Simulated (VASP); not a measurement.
An input for the unnamed code (written as the equivalent of a VASP run, and not itself run):

Unnamed-code input:
```yaml
crystal:
  lattice:
    - [0.0181435, 1.8143504, 1.8143504]
    - [1.8324939, 0.0000000, 1.8324939]
    - [1.8143504, 1.8143504, 0.0181435]
  atoms:
    - { symbol: Cu, position: [0.0000000, 0.0000000, 0.0000000] }
kpoints:
  mp_grid: { grid: [16, 16, 16] }
hamiltonian:
  xc: pbe
  pseudopotentials: { kind: paw }
scf:
  occupations: { method: methfessel_paxton, width: 0.1 }
  max_iter: 100
output: { forces: true, stress: true, eigenvalues: true }
```

Problem. Translate this input to VASP (INCAR, KPOINTS, POSCAR, choice of POTCAR).

Solution. Several could match; the one computed here: 
KPOINTS:
```
K-points
0
G
16 16 16
```

POSCAR:
```
Cu
1
    0.0181435040     1.8143503952     1.8143503952
    1.8324938992     0.0000000000     1.8324938992
    1.8143503952     1.8143503952     0.0181435040
Cu
1
Direct
  0.0000000000   0.0000000000   0.0000000000
```

**INCAR**
```
SYSTEM = Cu
PREC = Accurate; ENCUT = 480; LREAL = .FALSE.
LASPH = .TRUE.
EDIFF = 1E-7; NELM = 100; ALGO = Normal
LMAXMIX = 4
ISMEAR = 1; SIGMA = 0.1
GGA = PE
ISIF = 2
LWAVE = .FALSE.; LCHARG = .FALSE.
```

POTCAR, in this order: Cu (PBE.64 set). Program: vasp_std.

Limits of the translation: each code has its own PAW files, so the cut-off isn't converted (ENCUT is set for VASP's; basis.ecutwfc is left out, and the unnamed code then takes the one that its files recommend); the unnamed code stops its SCF on the density residual and VASP on the energy change (EDIFF).

The compound is Cu in the fcc structure. This cell was strained or had an atom moved on purpose.
